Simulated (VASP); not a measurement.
Method: PBE GGA, VASP's PBE PAW potentials (set 64) (plane waves; VASP). Each cell was relaxed at this level.

Task: Which of these has an unstable (imaginary) mode at Γ?
A) CdS, F-43m (216)
B) BaTiO3, Pm-3m (221)
C) CaF2, Fm-3m (225)
D) LiH, Fm-3m (225)

Result: B, BaTiO3, Pm-3m (221). Its optical Γ-point modes are 251i (×3), 169 (×3), 285 (×3), 451 (×3) cm⁻¹.
